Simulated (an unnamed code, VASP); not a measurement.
# PtSe2 in two plane-wave programs, part 2 of 2

Wanted: the spread between two codes on one cell, functional and k mesh. The cell is taken from a series of runs on this material, whose earlier steps may have relaxed, scaled, displaced or heated it; both programs get it as it stands.

VASP 6.6.1 and the unnamed code.

So far: The starting structure; VASP: zone-centre phonons, PBE, pair 1.

## 3. The unnamed code: zone-centre phonons, PBE, pair 1

Level of this step: the unnamed code beside VASP: Kohn-Sham DFT, plane waves, PBE (unnamed code).

The unnamed code runs on its PAW soft_1 files.

The same cell, functional and mesh now go to the unnamed code, which takes its cutoff from its data sets.

input.yaml

```yaml
crystal:
  lattice:
    - [3.7481554773, 0.0, 0.0]
    - [-1.8740777386, 3.3433777964, 0.0]
    - [0.0, 0.0, 29.9272]
  atoms:
    - { symbol: Pt, position: [0.0, 0.0, 0.3341441899] }
    - { symbol: Se, position: [0.3306371925, 0.6612743849, 0.3768400532] }
    - { symbol: Se, position: [0.6693628075, 0.3387256151, 0.2914483266] }
  periodic: [true, true, false]
kpoints:
  mp_grid: { grid: [9, 9, 1] }
hamiltonian:
  xc: pbe
  pseudopotentials: { kind: paw, paw: { folder: soft_1 } }
scf:
  occupations: { method: fixed }
output:
  eigenvalues: true
phonons:
  method: dfpt
```

Launch:

```console
$ dft run input.yaml --threads 4 --pin off --max-ram 16384MiB --backend cpu --events-out ev --progress --plain --runs-dir out
```

Numbers of over 12 decimals in the logs are rounded to 6 here.

Log:

```text
Warning: crystal.symmetry: narrowed to the stabiliser of the run's FFT grids — unitary ops 4 → 2. A phonons.method: dfpt run fills in the rows of the dynamical matrix that it does not solve by its symmetry operations, which is exact only for operations that map its FFT grids onto themselves: filled in by any other, the frequencies could depend on the order in which like atoms are typed, or, by more than the grids' own error, on where the crystal sits among the grids' points. Excluded: 2 operations. The run can therefore solve more perturbations, solve them on more k-points, or both, and cost more. [rest of the remark cut]
Engine: dft, aarch64-unknown-linux-gnu
Pseudopotentials: kind: paw
Pseudopotential: Pt, paw, valence charge 18, recommended cutoff 420 eV (normal), soft_1/Pt.paw
Pseudopotential: Se, paw, valence charge 16, recommended cutoff 420 eV (normal), soft_1/Se.paw
Functional definition: PBE
  parameter kappa = 0.804
  parameter beta = 0.066725
  exchange = pbe_x(kappa = kappa, mu = beta*pi^2/3)
  correlation = pbe_c(beta = beta)
Crystal: 3 atoms, lattice volume = 375.033 Å³
Basis set: ecut = 420 eV, 7373 PW (Γ), exchange–correlation on 54×54×432 points (8 copies of the dense FFT grid, shifted against one another)
Bands: 30, of which v1, the nominal top of the filled ones, is band 25 counted from 1 (24 counted from 0)
Symmetry: 4 space group operations
k-points: 25 of 81 (irreducible under 2 space group operations, time reversal used)
Non-local potential: Pt, projectors of the file, l = 0: 3, l = 1: 2, l = 2: 2, l = 3: 1
Non-local potential: Se, projectors of the file, l = 0: 2, l = 1: 2, l = 2: 3, l = 3: 1
PAW form: soft (Blöchl's): semilocal exchange-correlation on the pseudo side does not see the compensation charge
PAW one-centre angular grid: Pt, 590 points (default); XC on 64 Gauss nodes
PAW one-centre angular grid: Se, 590 points (default); XC on 64 Gauss nodes
Initial density: superposition of atomic densities (neutral atoms: chi_scale 0, normalization atom)
Initial wavefunctions: pseudopotential atomic-orbital guess
Functional: x = pbe(κ = 0.804, μ = 0.219515), c = pbe(β = 0.066725)
SCF iter   1: F=—  HF=-23464.866183 eV  |F-HF|=—  |Δ(HF+E_count)|=         —  Δρ=3.32e-2  dr2=4.64e0  ethr=3.10e-3  ⟨swp⟩=6.0  Hψ=3114  notcnv=0  defer=73
preconditioner: auto → Resta (q_TF=auto, 1.950 Å⁻¹)  ε∞=2.0  [insulator: Δε(μ)=1.513 eV  Ē_g=9.155 eV  n_scr=40 (ndim 8)  ℏωp=9.0 eV  f_vac=0.790  ε∞_Penn≈2.0  vacuum switching on, ρ_ref=6.1e-3 e/Å³]
SCF iter   2: F=—  HF=-23464.758077 eV  |F-HF|=—  |Δ(HF+E_count)|=   1.08e-1  Δρ=2.21e-2  dr2=3.72e0  ethr=3.10e-3  ⟨swp⟩=4.1  Hψ=2011  notcnv=0  defer=75
SCF iter   3: F=—  HF=-23464.062682 eV  |F-HF|=—  |Δ(HF+E_count)|=   6.95e-1  Δρ=7.90e-3  dr2=9.47e-2  ethr=3.10e-3  ⟨swp⟩=3.0  Hψ=1534  notcnv=0  defer=75
SCF iter   4: F=—  HF=-23464.047204 eV  |F-HF|=—  |Δ(HF+E_count)|=   1.55e-2  Δρ=7.75e-4  dr2=2.06e-3  ethr=1.89e-4  ⟨swp⟩=3.0  Hψ=1459  notcnv=0  defer=75
SCF iter   5: F=—  HF=-23464.046755 eV  |F-HF|=—  |Δ(HF+E_count)|=   4.49e-4  Δρ=2.46e-4  dr2=1.63e-4  ethr=4.11e-6  ⟨swp⟩=4.1  Hψ=1890  notcnv=0  defer=75
SCF iter   6: F=—  HF=-23464.046827 eV  |F-HF|=—  |Δ(HF+E_count)|=   7.21e-5  Δρ=5.99e-5  dr2=1.83e-5  ethr=3.27e-7  ⟨swp⟩=3.8  Hψ=1582  notcnv=0  defer=75
SCF iter   7: F=—  HF=-23464.046829 eV  |F-HF|=—  |Δ(HF+E_count)|=   2.17e-6  Δρ=1.79e-5  dr2=1.56e-6  ethr=3.65e-8  ⟨swp⟩=2.7  Hψ=1348  notcnv=0  defer=75
SCF iter   8: F=—  HF=-23464.046927 eV  |F-HF|=—  |Δ(HF+E_count)|=   9.84e-5  Δρ=5.80e-6  dr2=8.81e-8  ethr=3.12e-9  ⟨swp⟩=3.8  Hψ=1744  notcnv=0  defer=75
SCF iter   9: F=—  HF=-23464.046928 eV  |F-HF|=—  |Δ(HF+E_count)|=   6.21e-8  Δρ=1.51e-6  dr2=1.34e-8  ethr=1.76e-10  ⟨swp⟩=3.0  Hψ=1557  notcnv=0  defer=75
SCF iter  10: F=—  HF=-23464.046928 eV  |F-HF|=—  |Δ(HF+E_count)|=  1.53e-10  Δρ=1.71e-7  dr2=2.37e-10  ethr=2.68e-11  ⟨swp⟩=3.5  Hψ=1298  notcnv=0  defer=75
SCF iter  11: F=-23464.046928 eV  HF=-23464.046928 eV  |F-HF|=7.28e-12  |Δ(HF+E_count)|=  6.04e-10  Δρ=1.06e-7  dr2=6.46e-11  ethr=1.00e-12  ⟨swp⟩=27.3  Hψ=7293  notcnv=0
SCF 1 converged in 11 iterations: F = -23464.046928 eV  dr2 = 6.46e-11
  greatest PAW one-centre occupation: 1.000 electrons in one spin orbital (limit 2), on the Pt atom at site 0 (counted from 0), in its partial waves of l = 0
DFPT response loops at Γ: preconditioner auto → none (the input reference at scf.mixing.eps_inf says where Resta's filter doesn't serve); β = 0.50; Broyden in place of MSR1
SCF converged after 11 iterations
Free energy (F): -23464.046928 eV
Harris-Foulkes:  -23464.046928 eV  (|F-HF|=7.28e-12)
Internal energy: -23464.046928 eV  (E = F + TS)
E sigma→0 (E₀):  -23464.046928 eV
Fermi energy:    -5.704414 eV
--- Per-component energies (eV) ---
  E_band       = -1846.963070
  E_kinetic    = 814.527885
  E_local      = -118856.038130  (includes V_loc(G=0)·N_el)
  E_nonlocal   = -504.403111
  E_hartree    = 58922.274047
  E_xc         = -401.270160
  E_vxc        = -450.417459  (∫ρ·V_xc dr)
  E_paw        = -13744.514731  (= ΣΔE_a)
  E_vpaw       = -695.181288  (= ΣTr[D̂ρ^β])
  E_aug_tail   = 0.000358  (compensation charges beyond the density's cutoff)
  E_ewald      = 50305.376915
  E_smearing   = -0.000000  (= −TS)
  E_closure    = 0.000000  (closes the sum)
  Σ components = -23464.046928   (vs F -23464.046928, Δ=0.00e0)
--- Band table (eV; the first three rows and the last of 25) ---
  k-point 0: bands = [... 21 lower, -6.8546, -6.2389, -5.9228, -5.7407, -2.8908, -2.8751, -1.2902 (-1.2902°), -0.4859, ... 1 higher]
  k-point 1: bands = [... 21 lower, -7.3336, -6.0703, -5.8614, -5.7597, -3.6205, -3.0324, -0.8540 (-0.8541°), -0.2682, ... 1 higher]
  k-point 2: bands = [... 21 lower, -7.8528, -6.1888, -6.0020, -5.8196, -4.4275, -3.2080, -0.1287 (-0.1290°), -0.0063, ... 1 higher]
  k-point 24: bands = [... 21 lower, -7.8411, -7.3216, -7.0006, -5.9446, -4.1749, -3.5918, 0.0961, 0.9032, ... 1 higher]
  ° read free of the cell's end (the report's vacuum.weakly_bound_levels)
--- Phonons (Γ-DFPT): 9 representative perturbations + reference, on 25 of 81 k-points (Σ response iterations 40) ---
  ASR residual: 4.645e-4 → 0.000e0 eV/Å²; symmetrization residual: 3.890e-5 eV/Å²
  The last average, over the group as it would stand without the narrowing to the FFT grids, took up to 2.477e-5 eV/Å² of the zone centre's force constants
  ASR residual per site (eV/Å²): 4.65e-4 1.11e-4 9.94e-5
  Γ frequencies (cm⁻¹): 0.00 0.00 0.00 165.46 170.21 193.07 201.83 208.70 220.12
  non-analytic LO–TO correction: not included (Born effective charges unavailable; polar crystals: no LO–TO splitting at Γ)
```

Elapsed: 75 s, on 4 threads of Arm Neoverse V2, shared host; peak memory 1.4 GiB.

## 4. Differences

Known differences besides the potentials themselves: fixed occupations in the unnamed code, narrow Gaussian smearing in VASP; the unnamed code cuts the interaction across the vacuum, VASP repeats the sheet without a dipole correction; the data sets hold 50 valence electrons in the unnamed code (on its PAW soft_1 files) and 22 in VASP; the cutoff is 420 eV in the unnamed code and 500 eV in VASP. Total energies have different zeros and are not compared.

Compared:

```tsv
quantity	unnamed code	VASP	difference
optical mode 1 (cm⁻¹)	165.5	165.3	+0.08 %
optical mode 2 (cm⁻¹)	170.2	170.2	+0.02 %
optical mode 3 (cm⁻¹)	193.1	193.2	-0.08 %
optical mode 4 (cm⁻¹)	201.8	202.3	-0.23 %
optical mode 5 (cm⁻¹)	208.7	209.0	-0.17 %
optical mode 6 (cm⁻¹)	220.1	220.6	-0.20 %
```

Modes are paired by rising frequency, not by their patterns, so a pair may set unlike modes beside each other; they are those without the splitting of longitudinal modes. Where the cell holds vacuum, a pressure given here is an average over it and none of the material.

## 5. VASP: zone-centre phonons, PBE, pair 2

Second derivatives magnify differences that forces hide, and they need a tight electronic threshold.

INCAR

```
SYSTEM = PtSe2
PREC = Accurate
ENCUT = 500
EDIFF = 1E-08
NELM = 120
ISMEAR = 0
SIGMA = 0.01
LREAL = .FALSE.
ALGO = Normal
GGA = PE
NBANDS = 17
LASPH = .TRUE.
LORBIT = 11
LWAVE = .FALSE.
LCHARG = .FALSE.
ISIF = 2
IBRION = 8
GGA_COMPAT = .FALSE.
EFERMI = MIDGAP
NELMDL = -8
KPAR = 2
```

POSCAR

```
PtSe2
1.0
    3.8980816964      0.0000000000      0.0000000000
   -1.9490408482      3.2459978606      0.0000000000
    0.0000000000      0.0000000000     29.9272000000
Pt Se
1 2
Direct
    0.0000000000      0.0000000000      0.3341441899
    0.3369447204      0.6738894408      0.3765168829
    0.6630552796      0.3261105592      0.2917714969
```

KPOINTS

```
Automatic mesh
0
Gamma
9 9 1
0 0 0
```

The projector-augmented-wave data sets are Pt and Se (PBE family, release 64).

Launch:

```console
$ mpirun -np 2 vasp_std
```

Log:

```text
[... set-up lines as in an earlier step ...]
 entering main loop
       N       E                     dE             d eps       ncg     rms          rms(c)
DAV:   1     0.169851805060E+03    0.16985E+03   -0.65462E+03   850   0.868E+02
DAV:   2     0.507144545045E+01   -0.16478E+03   -0.15749E+03  1463   0.155E+02
DAV:   3    -0.147982218055E+02   -0.19870E+02   -0.19585E+02  1088   0.677E+01
DAV:   4    -0.151018050824E+02   -0.30358E+00   -0.30282E+00  1122   0.101E+01
[...]
DAV:  28    -0.142531098841E+02   -0.57715E-07    0.56254E-10   874   0.597E-05    0.733E-05
DAV:  29    -0.142531099366E+02   -0.52459E-07    0.78137E-12   780   0.952E-05    0.574E-05
DAV:  30    -0.142531099446E+02   -0.80036E-08    0.81008E-10   900   0.330E-05
   1 F= -.14253110E+02 E0= -.14253110E+02  d E =0.000000E+00
 Linear response reoptimize wavefunctions to high precision
DAV:   1    -0.142531099503E+02   -0.57391E-08    0.83547E-10   755   0.210E-05
DAV:   2    -0.142531099504E+02   -0.13642E-10    0.85998E-10   984   0.617E-06
 Linear response DOF=           6
 Linear response progress:
[...]
RMM:   9    -0.754968081680E-01    0.14695E-06    0.78557E-09  1553   0.145E-04    0.425E-05
RMM:  10    -0.754967391269E-01    0.69041E-07    0.69650E-09  1550   0.670E-05    0.225E-05
RMM:  11    -0.754967384984E-01    0.62848E-09   -0.83708E-10  1549   0.525E-05    0.578E-06
 first order change of Fermi-energy   0.24613E+00
 force on displaced ion       2 direction 2 :  -0.000  -7.676  -0.181
 Linear response progress:
  Degree of freedom:   6/  6
       N       E                     dE             d eps       ncg     rms          rms(c)
RMM:   1    -0.113134047642E+00   -0.11313E+00    0.52423E-02  1959   0.144E+00
RMM:   2    -0.112014772647E+00    0.11193E-02   -0.21141E-03  1377   0.244E-01    0.147E-01
RMM:   3    -0.111825706617E+00    0.18907E-03   -0.16131E-04  1504   0.581E-02    0.917E-02
RMM:   4    -0.111725464407E+00    0.10024E-03   -0.11536E-04  1523   0.578E-02    0.203E-02
[...]
RMM:  17    -0.111778993854E+00   -0.19896E-07   -0.54951E-08  1618   0.327E-05    0.235E-06
RMM:  18    -0.111779005247E+00   -0.11393E-07   -0.29941E-08  1582   0.237E-05    0.120E-06
RMM:  19    -0.111779012294E+00   -0.70463E-08   -0.29440E-08  1547   0.183E-05    0.667E-07
 first order change of Fermi-energy  -0.65004E+00
 force on displaced ion       2 direction 3 :  -0.000  -0.179  -9.208
 Linear response finished
```

Parts of OUTCAR (step 5):

```text
  Total       -2.2179818     -0.5703084     -0.0187594      0.0000000     -0.0006627      0.0000000
  in kB       -9.3843309     -2.4129878     -0.0793716      0.0000000     -0.0028037      0.0000000
  external PRESSURE =      -3.9588968 kB  Pullay stress =       0.0000000 kB

 POSITION                                       TOTAL-FORCE (eV/Angst)
 -----------------------------------------------------------------------------------
      0.00000      0.00000     10.00000         0.000000      0.000000      0.000000
      0.00000      2.18744     11.26810         0.000000     -0.000189     -0.001953
      1.94904      1.05855      8.73190         0.000000      0.000189      0.001953
 -----------------------------------------------------------------------------------
    total drift:                                0.000000     -0.000002     -0.000027

[... 1 part as in an earlier step ...]

[... 1 further part left out ...]
```

## 6. The unnamed code: zone-centre phonons, PBE, pair 2

The same cell, functional and mesh now go to the unnamed code, which takes its cutoff from its data sets.

The cell is taken from a series of runs on this material, whose earlier steps may have relaxed, scaled, displaced or heated it; both programs get it as it stands.

input.yaml, the sections that differ from step 3:

```yaml
crystal:
  lattice:
    - [3.8980816964, 0.0, 0.0]
    - [-1.9490408482, 3.2459978606, 0.0]
    - [0.0, 0.0, 29.9272]
  atoms:
    - { symbol: Pt, position: [0.0, 0.0, 0.3341441899] }
    - { symbol: Se, position: [0.3369447204, 0.6738894408, 0.3765168829] }
    - { symbol: Se, position: [0.6630552796, 0.3261105592, 0.2917714969] }
  periodic: [true, true, false]
# kpoints, hamiltonian, scf, output, phonons: as in step 3
```

Launch:

```console
$ dft run input.yaml --threads 4 --pin off --max-ram 16384MiB --backend cpu --events-out ev --progress --plain --runs-dir out
```

Log:

```text
[...]
Crystal: 3 atoms, lattice volume = 378.674 Å³
Basis set: ecut = 420 eV, 7433 PW (Γ), exchange–correlation on 54×54×432 points (8 copies of the dense FFT grid, shifted against one another)
Bands: 30, of which v1, the nominal top of the filled ones, is band 25 counted from 1 (24 counted from 0)
Symmetry: 4 space group operations
[...]
k-point 24: bands = [... 21 lower, -8.0454, -7.1411, -7.0139, -6.0220, -4.0914, -3.8282, 0.3856 (0.3856°), 0.8739, ... 1 higher]
  ° read free of the cell's end (the report's vacuum.weakly_bound_levels)
[...]
ASR residual: 2.493e-4 → 0.000e0 eV/Å²; symmetrization residual: 2.608e-5 eV/Å²
[...]
ASR residual per site (eV/Å²): 2.49e-4 4.60e-5 5.16e-5
  Γ frequencies (cm⁻¹): 0.00 0.00 0.00 163.05 170.50 191.78 197.44 206.04 219.58
[...]
[key lines of the parts left out:]
SCF converged after 11 iterations
Free energy (F): -23464.028383 eV
Fermi energy:    -5.657315 eV
```

The job ended after 77 s (4 threads of Arm Neoverse V2, shared host; peak memory 1.4 GiB).

## 7. Side by side

What differs besides the data sets and the points named for the pairs above, as far as they apply: the data sets hold 50 valence electrons in the unnamed code (on its PAW soft_1 files) and 22 in VASP. Total energies have different zeros and are not compared.

Compared:

```tsv
quantity	unnamed code	VASP	difference
optical mode 1 (cm⁻¹)	163.1	163.0	+0.02 %
optical mode 2 (cm⁻¹)	170.5	170.5	-0.01 %
optical mode 3 (cm⁻¹)	191.8	192.1	-0.17 %
optical mode 4 (cm⁻¹)	197.4	197.9	-0.22 %
optical mode 5 (cm⁻¹)	206.0	206.4	-0.18 %
optical mode 6 (cm⁻¹)	219.6	220.0	-0.19 %
```

Modes are paired by rising frequency, not by their patterns, so a pair may set unlike modes beside each other; they are those without the splitting of longitudinal modes. Where the cell holds vacuum, a pressure given here is an average over it and none of the material.

## 8. What came out

```
r.m.s. difference of the optical zone-centre modes, each program's sorted by frequency (zone-centre phonons, PBE, pair 1) : 0.31 cm⁻¹
r.m.s. difference of the optical zone-centre modes, each program's sorted by frequency (zone-centre phonons, PBE, pair 2) : 0.32 cm⁻¹
```

The r.m.s. difference of the optical zone-centre modes, each program's sorted by frequency is 0.31 cm⁻¹ (zone-centre phonons, PBE, pair 1). The data sets hold unlike numbers of valence electrons (50 in the unnamed code and 22 in VASP), so part of the differences may come from the potentials. Such differences can come from data sets, numerical settings and the points named under the comparisons, not from the functional's error against experiment.

[Lines on the potential files, build, host, timing and source positions are cut from VASP's logs without a mark.]

[Logs are printed without paths, hosts, clocks, repeated set-up lines and the standing remarks that a program may print on its own settings, such as how far it seeks lower states.]

[Hosts, paths, dates, database ids (printed as entryN), source tags and the programs' standing remarks are cut or masked in the printed files.]

[VASP runs that did not converge can be left out without a line of their own.]
